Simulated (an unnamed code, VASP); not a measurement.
## ZrSe2 (1T ZrSe2 monolayer) in two plane-wave programs

One calculation is typed for both programs; each brings its own data sets. How far apart do they land? Of the first pair: The structure shown is the start of the unnamed-code relaxation below; VASP solves that cell, so the two are compared at the walk's first step.

Method: plane waves, with VASP 6.6.1 beside it; PBE, in the unnamed code.

### 1. The starting structure

The cell holds 3 atoms: 1 Zr and 2 Se. Cell: a = 3.810 Å, b = 3.810 Å, c = 16.400 Å, α = 90.0°, β = 90.0°, γ = 120.0°. As first built, before any earlier steps moved the atoms or strained the cell (in the runner's words): own sheet built from covalent radii; start for a relaxation. Vacuum lies along c.

### 2. The unnamed code: relaxation, PBE

The unnamed code runs on its PAW soft_1 files.

The two programs are compared at the cell with which this relaxation starts, whose forces are those of its first step.

input.yaml reads:

```yaml
crystal:
  lattice:
    - [3.8099706333, 0.0, 0.0]
    - [-1.9049853167, 3.2995313561, 0.0]
    - [0.0, 0.0, 16.4]
  atoms:
    - { symbol: Zr, position: [0.0, 0.0, 0.5] }
    - { symbol: Se, position: [0.3333333333, 0.6666666667, 0.5963320824] }
    - { symbol: Se, position: [0.6666666667, 0.3333333333, 0.4036679176] }
kpoints:
  mp_grid: { grid: [7, 7, 1] }
scf:
  occupations: { method: fermi_dirac, width: 0.05 }
  max_iter: 100
  lower_state_search: "off"
hamiltonian:
  xc: pbe
  pseudopotentials: { kind: paw, paw: { folder: soft_1 } }
relax:
  adjacent_minimum: "off"
  f_tol: 0.01
  max_steps: 60
  cell: { fix: [c, alpha, beta] }
```

On the command line:

```
dft run input.yaml --threads 4 --pin off --max-ram 10240MiB --backend cpu --events-out ev --progress --plain --runs-dir out
```

Numbers of over 12 decimals in the logs are rounded to 6 here.

Log:

```text
Engine: dft, aarch64-unknown-linux-gnu
Pseudopotentials: kind: paw
Pseudopotential: Zr, paw, valence charge 12, recommended cutoff 420 eV (normal), soft_1/Zr.paw
Pseudopotential: Se, paw, valence charge 16, recommended cutoff 420 eV (normal), soft_1/Se.paw
Functional definition: PBE
  parameter kappa = 0.804
  parameter beta = 0.066725
  exchange = pbe_x(kappa = kappa, mu = beta*pi^2/3)
  correlation = pbe_c(beta = beta)
Crystal: 3 atoms, lattice volume = 206.166 Å³
Basis set: ecut = 420 eV, 4027 PW (Γ), exchange–correlation on 54×54×240 points (8 copies of the dense FFT grid, shifted against one another)
Bands: 27, of which v1, the nominal top of the filled ones, is band 22 counted from 1 (21 counted from 0)
Symmetry: 12 space group operations
Space group: P-3m1 (ITA 164), of the structure as read, at distance tolerance 5.9e-5 Å
k-points: 8 of 49
Non-local potential: Zr, projectors of the file, l = 0: 3, l = 1: 2, l = 2: 2, l = 3: 1
Non-local potential: Se, projectors of the file, l = 0: 2, l = 1: 2, l = 2: 3, l = 3: 1
PAW form: soft (Blöchl's): semilocal exchange-correlation on the pseudo side does not see the compensation charge
PAW one-centre angular grid: Zr, 590 points (default); XC on 64 Gauss nodes
PAW one-centre angular grid: Se, 590 points (default); XC on 64 Gauss nodes
Initial density: superposition of atomic densities (neutral atoms: chi_scale 0, normalization atom)
Initial wavefunctions: pseudopotential atomic-orbital guess
Functional: x = pbe(κ = 0.804, μ = 0.219515), c = pbe(β = 0.066725)
SCF iter   1: F=—  HF=-15126.600848 eV  |F-HF|=—  |Δ(HF+E_count)|=         —  Δρ=2.38e-2  dr2=1.85e0  ethr=3.10e-3  ⟨swp⟩=7.5  Hψ=998  notcnv=0
preconditioner: auto → Resta (q_TF=auto, 2.109 Å⁻¹)  ε∞=2.6  [insulator: Δε(μ)=1.206 eV  Ē_g=8.307 eV  σ=0.050 eV  W_gap=1.00  n_scr=40 (ndim 8)  ℏωp=10.3 eV  f_vac=0.598  D(μ)=0.00/eV (n_scr^D=0)  ε∞_Penn≈2.6  vacuum switching on, ρ_ref=5.0e-3 e/Å³]
SCF iter   2: F=—  HF=-15126.151157 eV  |F-HF|=—  |Δ(HF+E_count)|=   4.50e-1  Δρ=1.01e-2  dr2=3.59e-1  ethr=3.10e-3  ⟨swp⟩=3.0  Hψ=399  notcnv=0  defer=2
SCF iter   3: F=—  HF=-15126.104272 eV  |F-HF|=—  |Δ(HF+E_count)|=   4.69e-2  Δρ=5.86e-3  dr2=8.32e-2  ethr=8.16e-4  ⟨swp⟩=2.6  Hψ=306  notcnv=0  defer=2
SCF iter   4: F=—  HF=-15126.096917 eV  |F-HF|=—  |Δ(HF+E_count)|=   7.36e-3  Δρ=1.76e-3  dr2=5.47e-3  ethr=1.89e-4  ⟨swp⟩=2.5  Hψ=320  notcnv=0  defer=2
SCF iter   5: F=—  HF=-15126.098166 eV  |F-HF|=—  |Δ(HF+E_count)|=   1.25e-3  Δρ=2.85e-4  dr2=2.32e-4  ethr=1.24e-5  ⟨swp⟩=2.0  Hψ=266  notcnv=0  defer=2
SCF iter   6: F=—  HF=-15126.098221 eV  |F-HF|=—  |Δ(HF+E_count)|=   5.46e-5  Δρ=7.61e-5  dr2=2.12e-5  ethr=5.28e-7  ⟨swp⟩=2.0  Hψ=391  notcnv=0  defer=2
SCF iter   7: F=—  HF=-15126.098217 eV  |F-HF|=—  |Δ(HF+E_count)|=   4.33e-6  Δρ=3.11e-5  dr2=4.69e-6  ethr=4.83e-8  ⟨swp⟩=2.0  Hψ=384  notcnv=0  defer=2
SCF iter   8: F=—  HF=-15126.098216 eV  |F-HF|=—  |Δ(HF+E_count)|=   6.67e-7  Δρ=7.50e-6  dr2=2.30e-7  ethr=1.07e-8  ⟨swp⟩=2.8  Hψ=377  notcnv=0  defer=2
SCF iter   9: F=-15126.098216 eV  HF=-15126.098216 eV  |F-HF|=3.44e-9  |Δ(HF+E_count)|=   1.49e-8  Δρ=8.29e-7  dr2=1.57e-9  ethr=2.27e-10  ⟨swp⟩=5.0  Hψ=801  notcnv=0
SCF 1 converged in 9 iterations: F = -15126.098216 eV  dr2 = 1.57e-9
  greatest PAW one-centre occupation: 1.000 electrons in one spin orbital (limit 2), on the Se atom at site 2 (counted from 0), in its partial waves of l = 2
relax step   1: F+E_penalty+E_count = -15126.09821607 eV  Δ(F+E_penalty+E_count) = +0.000e0 eV  max|allowed force component| = 3.223e-2 eV/Å  Δτ_max = 0.0000 Å  P = -0.113 GPa  Ω = 206.166 Å³  fix = [c, alpha, beta]  reactions: c -0.079 GPa  (9 SCF iters, dr2 threshold 1.00e-7 eV, accepted)
[...]
relax step   2: F+E_penalty+E_count = -15126.09817230 eV  Δ(F+E_penalty+E_count) = +4.377e-5 eV  max|allowed force component| = 5.992e-2 eV/Å  Δτ_max = 0.0058 Å  P = +0.113 GPa  Ω = 205.281 Å³  energy of the carried Pulay correction = +1.638e-5 eV  fix = [c, alpha, beta]  (5 SCF iters, dr2 threshold 6.49e-8 eV, rejected (line search))
[...]
relax step   3: F+E_penalty+E_count = -15126.09849982 eV  Δ(F+E_penalty+E_count) = -2.837e-4 eV  max|allowed force component| = 3.952e-3 eV/Å  Δτ_max = 0.0011 Å  P = -0.031 GPa  Ω = 205.724 Å³  energy of the carried Pulay correction = +8.177e-6 eV  fix = [c, alpha, beta]  reactions: c -0.010 GPa  (8 SCF iters, accepted)
[...]
relax step   4: F+E_penalty+E_count = -15126.09849261 eV  Δ(F+E_penalty+E_count) = +7.210e-6 eV  max|allowed force component| = 3.951e-3 eV/Å  Δτ_max = 0.0000 Å  P = -0.031 GPa  Ω = 205.724 Å³  fix = [c, alpha, beta]  reactions: c -0.010 GPa  stress off target by 4.15e-2 GPa on what of the cell is left free  SCF on the basis re-selected at this cell (its energy is not comparable with the rows above)  (3 SCF iters)
basis re-selected at this cell: Δ(F+E_penalty+E_count) = +7.210e-6 eV, ΔP = +0.000 GPa vs the last step (what re-selecting the basis moved, of the pressure what is left beyond the Pulay correction that the steps carried, after the strain that the cell walked since its last selection, with what the two solves' SCF thresholds leave and, on support functions, any second-order correction that the steps lacked; it is no m [...]
SCF converged after 3 iterations
Free energy (F): -15126.098493 eV
Harris-Foulkes:  -15126.098493 eV  (|F-HF|=4.55e-11)
Internal energy: -15126.098127 eV  (E = F + TS)
E sigma→0 (E₀):  -15126.098310 eV
Entropy (-TS):   -0.000365 eV (-0.122 meV/atom)
Fermi energy:    -0.124707 eV
--- Per-component energies (eV) ---
  E_band       = -1292.228737
  E_kinetic    = 536.052648
  E_local      = -24585.752219  (includes V_loc(G=0)·N_el)
  E_nonlocal   = -636.242137
  E_hartree    = 12113.704024
  E_xc         = -325.369813
  E_vxc        = -364.013116  (∫ρ·V_xc dr)
  E_paw        = -7223.307900  (= ΣΔE_a)
  E_vpaw       = -469.681125  (= ΣTr[D̂ρ^β])
  E_aug_tail   = -0.000787  (compensation charges beyond the density's cutoff)
  E_ewald      = 4994.818058
  E_smearing   = -0.000365  (= −TS)
  E_closure    = 0.000000  (closes the sum)
  Σ components = -15126.098493   (vs F -15126.098493, Δ=0.00e0)
--- Forces (eV/Å), atoms counted from 1 ---
  atom   1  Zr     0.00000000    -0.00000000     0.00000000
  atom   2  Se     0.00000000     0.00000000    -0.00395123
  atom   3  Se    -0.00000000    -0.00000000     0.00395123
  max |Σ_I F_I| component: 3.47e-18 eV/Å
--- Stress (GPa, compression-positive) ---
       -0.041496      -0.000000       0.000000
       -0.000000      -0.041496      -0.000000
       -0.000000      -0.000000      -0.009730
  P = ⅓ Tr σ = -0.0309 GPa (-0.309 kbar)
--- Relaxed structure (3 steps of the walk, 2 accepted, 1 SCFs on fresh bases) ---
  F+E_penalty+E_count = -15126.09849261 eV   max|allowed force component| = 3.951e-3 eV/Å   (the final SCF, on the basis selected at the relaxed cell)
  cell:  # Å, volume = 205.7241 Å³
    - [3.805882, 2.883650052734784e-11, 0]
    - [-1.902941, 3.295991, 0]
    - [0, 0, 16.4]
  atoms:
    - { symbol: Zr, position: [0, 0, 0.500000] }
    - { symbol: Se, position: [0.333333, 0.666667, 0.596266] }
    - { symbol: Se, position: [0.666667, 0.333333, 0.403734] }
```

The job ended after 2.5 s (4 threads of Arm Neoverse V2, shared host; peak memory 0.49 GiB).

The column dr2 measures how far the density is from self-consistency, as an energy; F and HF (Harris–Foulkes) agree once it is small.

### 3. VASP: single point, PBE, start cell, pair 1

The same cell, functional, mesh and smearing now go to VASP, with its own data sets.

Lines of VASP's logs that name or quote its potential files are left out.

INCAR reads:

```
SYSTEM = ZrSe2
PREC = Accurate
ENCUT = 400
EDIFF = 1E-06
NELM = 120
ISMEAR = -1
SIGMA = 0.05
LREAL = .FALSE.
ALGO = Normal
GGA = PE
NBANDS = 18
LASPH = .TRUE.
LORBIT = 11
LWAVE = .FALSE.
LCHARG = .FALSE.
ISIF = 2
GGA_COMPAT = .FALSE.
EFERMI = MIDGAP
```

POSCAR reads:

```
ZrSe2
1.0
    3.8099710000      0.0000000000      0.0000000000
   -1.9049850000      3.2995310000      0.0000000000
    0.0000000000      0.0000000000     16.4000000000
Zr Se
1 2
Direct
    0.0000000000      0.0000000000      0.5000000000
    0.3333333469      0.6666668687      0.5963320732
    0.6666665422      0.3333334344      0.4036679268
```

KPOINTS reads:

```
Automatic mesh
0
Gamma
7 7 1
0 0 0
```

Potentials, in the order of the species: Zr_sv and Se (PBE family, release 64).

On the command line:

```
mpirun -np 1 vasp_std
```

Log:

```text
[banner, memory and clock lines left out]
running    1 mpi-ranks, on    1 nodes
 distrk:  each k-point on    1 cores,    1 groups
 distr:  one band on    1 cores,    1 groups

 POSCAR found type information on POSCAR ZrSe
 POSCAR found :  2 types and       3 ions
 LDA part: xc-table for (Slater+PW92), standard interpolation
 POSCAR, INCAR and KPOINTS ok, starting setup
 FFT: planning ... GRIDC
 FFT: planning ... GRID_SOFT
 FFT: planning ... GRID
 WAVECAR not read
 entering main loop
       N       E                     dE             d eps       ncg     rms          rms(c)
DAV:   1     0.150008570544E+03    0.15001E+03   -0.93648E+03   344   0.848E+02
DAV:   2    -0.657737414289E+01   -0.15659E+03   -0.15251E+03   408   0.219E+02
DAV:   3    -0.208538492262E+02   -0.14276E+02   -0.14235E+02   468   0.592E+01
DAV:   4    -0.213029505681E+02   -0.44910E+00   -0.44826E+00   424   0.954E+00
DAV:   5    -0.213181111553E+02   -0.15161E-01   -0.15157E-01   464   0.131E+00    0.126E+01
DAV:   6    -0.196379215071E+02    0.16802E+01   -0.60935E+00   314   0.130E+01    0.499E+00
DAV:   7    -0.195886936961E+02    0.49228E-01   -0.58934E-01   404   0.391E+00    0.219E+00
DAV:   8    -0.195865945847E+02    0.20991E-02   -0.89354E-02   364   0.172E+00    0.451E-01
DAV:   9    -0.195858770647E+02    0.71752E-03   -0.89970E-03   412   0.650E-01    0.237E-01
DAV:  10    -0.195851950099E+02    0.68205E-03   -0.11625E-03   416   0.236E-01    0.745E-02
DAV:  11    -0.195849673425E+02    0.22767E-03   -0.10348E-04   456   0.466E-02    0.280E-02
DAV:  12    -0.195847768952E+02    0.19045E-03   -0.27772E-04   390   0.659E-02    0.260E-02
DAV:  13    -0.195848671320E+02   -0.90237E-04   -0.97164E-05   334   0.372E-02    0.105E-02
DAV:  14    -0.195848959872E+02   -0.28855E-04   -0.13492E-05   398   0.141E-02    0.819E-03
DAV:  15    -0.195849904330E+02   -0.94446E-04   -0.11705E-05   384   0.124E-02    0.252E-03
DAV:  16    -0.195850255398E+02   -0.35107E-04   -0.15866E-06   346   0.426E-03    0.220E-03
DAV:  17    -0.195850859423E+02   -0.60402E-04   -0.54427E-06   344   0.620E-03    0.897E-04
DAV:  18    -0.195850961287E+02   -0.10186E-04   -0.63645E-07   300   0.187E-03    0.362E-04
DAV:  19    -0.195850995747E+02   -0.34461E-05   -0.19462E-07   268   0.107E-03    0.129E-04
DAV:  20    -0.195850998275E+02   -0.25276E-06   -0.10139E-08   224   0.326E-04
   1 F= -.19585100E+02 E0= -.19584924E+02  d E =-.351785E-03
```

From OUTCAR (step 3):

```text
ion  position               nearest neighbor table
   1  0.000  0.000  0.500-   2 2.71   3 2.71   3 2.71   2 2.71   2 2.71   3 2.71
   2  0.333  0.667  0.596-   1 2.71   1 2.71   1 2.71
   3  0.667  0.333  0.404-   1 2.71   1 2.71   1 2.71

  LATTYP: Found a hexagonal cell.
 ALAT       =     3.8099710000
 C/A-ratio  =     4.3044947061

 Subroutine GETGRP returns: Found 12 space group operations
 (whereof 12 operations were pure point group operations)

The static configuration has the point symmetry D_3d.

 Found      8 irreducible k-points:

   k-points           NKPTS =      8   k-points in BZ     NKDIM =      8   number of bands    NBANDS=     18

   dimension x,y,z NGX =    28 NGY =   28 NGZ =  108
   dimension x,y,z NGXF=    56 NGYF=   56 NGZF=  216

   ENCUT  =  400.0 eV  29.40 Ry    5.42 a.u.   6.21  6.21 26.74*2*pi/ulx,y,z

   NELECT =      24.0000    total number of electrons

 k-points in reciprocal lattice and weights: Automatic mesh
   0.00000000  0.00000000  0.00000000       0.020
   0.14285714 -0.00000000  0.00000000       0.122
   0.28571429 -0.00000000  0.00000000       0.122
   0.42857143 -0.00000000  0.00000000       0.122
   0.14285714  0.14285714  0.00000000       0.122
   0.28571429  0.14285714  0.00000000       0.245
   0.42857143  0.14285714  0.00000000       0.122
   0.28571429  0.28571429  0.00000000       0.122

 average (electrostatic) potential at core
       1 -86.4320       2 -59.4523       3 -59.4523

 E-fermi :  -1.7104

 k-point     1 :       0.0000    0.0000    0.0000
  band No.  band energies     occupation
    ...
      8      -4.4397      2.00000
      9      -4.4397      2.00000
     10      -3.0392      2.00000
     11      -1.9617      1.98695
     12      -1.9617      1.98695
     13      -0.8370      0.00000
     14      -0.8370      0.00000
     15      -0.2345      0.00000
     16       2.5211      0.00000
     17       2.5211      0.00000
    ...

 k-point     2 :       0.1429   -0.0000    0.0000
  band No.  band energies     occupation
    ...
      8      -4.8749      2.00000
      9      -4.3513      2.00000
     10      -3.2342      2.00000
     11      -2.6753      2.00000
     12      -2.5015      2.00000
     13      -0.8200      0.00000
     14      -0.2368      0.00000
     15       0.1470      0.00000
     16       1.7212      0.00000
     17       2.4061      0.00000
    ...

 k-point     3 :       0.2857   -0.0000    0.0000
  band No.  band energies     occupation
    ...
      8      -5.1215      2.00000
      9      -4.6096      2.00000
     10      -4.2611      2.00000
     11      -2.9712      2.00000
     12      -2.8388      2.00000
     13      -1.1685      0.00004
     14       0.3468      0.00000
     15       0.6092      0.00000
     16       1.9021      0.00000
     17       2.4706      0.00000
    ...

  Total       -0.1575757     -0.1575757     -0.0899133     -0.0000000      0.0000000      0.0000000
  in kB       -1.2245659     -1.2245654     -0.6987417     -0.0000002      0.0000000      0.0000000
  external PRESSURE =      -1.0492910 kB  Pullay stress =       0.0000000 kB

  energy-cutoff  :      400.00
  volume of cell :      206.17
      direct lattice vectors                 reciprocal lattice vectors
     3.809971000  0.000000000  0.000000000     0.262469189  0.151536648  0.000000000
    -1.904985000  3.299531000  0.000000000     0.000000000  0.303073376  0.000000000
     0.000000000  0.000000000 16.400000000     0.000000000  0.000000000  0.060975610

 POSITION                                       TOTAL-FORCE (eV/Angst)
 -----------------------------------------------------------------------------------
      0.00000      0.00000      8.20000         0.000000      0.000000     -0.000000
      0.00000      2.19969      9.77985         0.000000      0.000000     -0.015145
      1.90498      1.09984      6.62015        -0.000000     -0.000000      0.015145
 -----------------------------------------------------------------------------------
    total drift:                                0.000358     -0.000358     -0.000000

  FREE ENERGIE OF THE ION-ELECTRON SYSTEM (eV)
  ---------------------------------------------------
  free  energy   TOTEN  =       -19.5850998275 eV

  energy  without entropy=      -19.5847480425  energy(sigma->0) =      -19.58492394

 total charge
# of ion       s       p       d       tot
------------------------------------------
    1        2.167   6.006   1.432   9.605
    2        1.461   2.398   0.025   3.884
    3        1.461   2.398   0.025   3.884
--------------------------------------------------
tot          5.089  10.802   1.482  17.373

[... 3 further parts left out ...]
```

### 4. Side by side

Known differences besides the potentials themselves: the data sets hold 44 valence electrons in the unnamed code (on its PAW soft_1 files) and 24 in VASP; the cutoff is 420 eV in the unnamed code and 400 eV in VASP. Total energies have different zeros and are not compared.

The largest component of a force difference here is 17 meV/Å. Where the cell holds vacuum, a pressure given here is an average over it and none of the material.

### 5. The unnamed code: relaxation, PBE

This run makes the geometry at which the two programs are then compared.

The structure compared here is the end of the unnamed-code relaxation.

This is the run of step 2 again, met here at its other cell.

### 6. VASP: single point, PBE, cell relaxed in part, pair 2

The same cell, functional, mesh and smearing now go to VASP, with its own data sets.

INCAR, as its differences from that of step 3:

```diff
@@ -2,3 +2,3 @@
 PREC = Accurate
-ENCUT = 400
+ENCUT = 500
 EDIFF = 1E-06
```

POSCAR reads:

```
ZrSe2
1.0
    3.8058824285      0.0000000000      0.0000000000
   -1.9029412143      3.2959908669      0.0000000000
    0.0000000000      0.0000000000     16.4000000000
Zr Se
1 2
Direct
    0.0000000000      0.0000000000      0.5000000000
    0.3333333333      0.6666666667      0.5962660085
    0.6666666667      0.3333333333      0.4037339915
```

KPOINTS is that of step 3.

On the command line:

```
mpirun -np 1 vasp_std
```

Log:

```text
[... set-up lines as in an earlier step ...]
 entering main loop
       N       E                     dE             d eps       ncg     rms          rms(c)
DAV:   1     0.156147529318E+03    0.15615E+03   -0.10534E+04   344   0.102E+03
DAV:   2    -0.541033736432E+01   -0.16156E+03   -0.15704E+03   370   0.230E+02
DAV:   3    -0.208962003302E+02   -0.15486E+02   -0.15442E+02   540   0.613E+01
DAV:   4    -0.212759277793E+02   -0.37973E+00   -0.37913E+00   400   0.962E+00
[...]
DAV:  18    -0.195858400149E+02   -0.97362E-05   -0.56226E-07   310   0.186E-03    0.337E-04
DAV:  19    -0.195858432403E+02   -0.32253E-05   -0.17950E-07   266   0.106E-03    0.189E-04
DAV:  20    -0.195858435986E+02   -0.35838E-06   -0.14748E-08   248   0.386E-04
   1 F= -.19585844E+02 E0= -.19585660E+02  d E =-.367152E-03
```

From OUTCAR (step 6):

```text
  Total       -0.0130528     -0.0130528      0.0303357      0.0000000     -0.0000000      0.0000000
  in kB       -0.1016553     -0.1016553      0.2362542      0.0000000     -0.0000000      0.0000000
  external PRESSURE =       0.0109812 kB  Pullay stress =       0.0000000 kB

 POSITION                                       TOTAL-FORCE (eV/Angst)
 -----------------------------------------------------------------------------------
      0.00000      0.00000      8.20000         0.000000      0.000000      0.000000
     -0.00000      2.19733      9.77876        -0.000000      0.000000      0.012307
      1.90294      1.09866      6.62124         0.000000     -0.000000     -0.012307
 -----------------------------------------------------------------------------------
    total drift:                               -0.000000     -0.000000     -0.000000

  FREE ENERGIE OF THE ION-ELECTRON SYSTEM (eV)
  ---------------------------------------------------
  free  energy   TOTEN  =       -19.5858435986 eV

  energy  without entropy=      -19.5854764471  energy(sigma->0) =      -19.58566002

[... 1 part as in an earlier step ...]

[... 2 further parts left out ...]
[key lines of the parts left out:]
E-fermi :  -1.7002
```

### 7. Side by side

What differs besides the data sets and the points named for the pairs above, as far as they apply: the data sets hold 44 valence electrons in the unnamed code (on its PAW soft_1 files) and 24 in VASP; the cutoff is 420 eV in the unnamed code and 500 eV in VASP; the unnamed code's pressure holds a Pulay correction, VASP's none. Total energies have different zeros and are not compared.

Compared:

```csv
quantity,unnamed code,VASP,difference
pressure (GPa),-0.03,0.00,-0.03
gap on the k mesh (eV),0.554,0.553,+0.001
```

The largest component of a force difference here is 16 meV/Å. A gap on the mesh is an upper bound, since the band edges may lie between its points. Where the cell holds vacuum, a pressure given here is an average over it and none of the material.

### 8. Summary of results

| Property | Result |
| --- | --- |
| r.m.s. force difference (single point, PBE, start cell, pair 1) | 8.1 meV/Å |
| difference in gap on the k mesh (single point, PBE, cell relaxed in part, pair 2) | 6.0e-4 eV |
| r.m.s. force difference (single point, PBE, cell relaxed in part, pair 2) | 7.7 meV/Å |

**Reading.** The r.m.s. force difference is 8.1 meV/Å (single point, PBE, start cell, pair 1), within the 12 meV/Å picked in this series as the mark of a large difference. The data sets hold unlike numbers of valence electrons (44 in the unnamed code and 24 in VASP), so part of the differences may come from the potentials. Such differences can come from data sets, numerical settings and the points named under the comparisons, not from the functional's error against experiment.

[Lines on the potential files, build, host, timing and source positions are cut from VASP's logs without a mark.]

[Logs are printed without paths, hosts, clocks, repeated set-up lines and the standing remarks that a program may print on its own settings, such as how far it seeks lower states.]

[Hosts, paths, dates, database ids (printed as entryN), source tags and the programs' standing remarks are cut or masked in the printed files.]

[VASP runs that did not converge can be left out without a line of their own.]
